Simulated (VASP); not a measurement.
Given:

```xyz
2
Lattice="1.8217 -3.1553 0.0000 1.8217 3.1553 0.0000 0.0000 0.0000 5.6470" Properties=species:S:1:pos:R:3 pbc="T T T"
Tb     1.8217     1.2518     1.4117
Tb     1.8217    -1.0518     4.2352
```

Computed with PBE GGA, VASP's PBE PAW potentials (set 64) (plane waves; VASP 6.6.1). Numerical set-up: 480 eV cut-off, 10×10×6 Γ-centred mesh, first-order Methfessel-Paxton smearing of 0.10 eV, potentials Tb_3.

The 4f electrons are frozen in the core of the lanthanide potential, so 4f levels, which can set the real gap, and their magnetism are missing.

Q: Which forces act on the atoms, in eV/Å?

A: 
```tsv
atom	Fx	Fy	Fz
Tb1	0.000	-0.202	0.000
Tb2	0.000	0.202	0.000
```

Q: Give the stress tensor in GPa (positive for a compressed cell).

A: 
```
 0.43   0.00   0.00
 0.00  -0.93   0.00
 0.00   0.00   0.41
```
The pressure is its mean diagonal, -0.03 GPa.

The compound is Tb in the hcp structure. This cell was strained or had an atom moved on purpose.
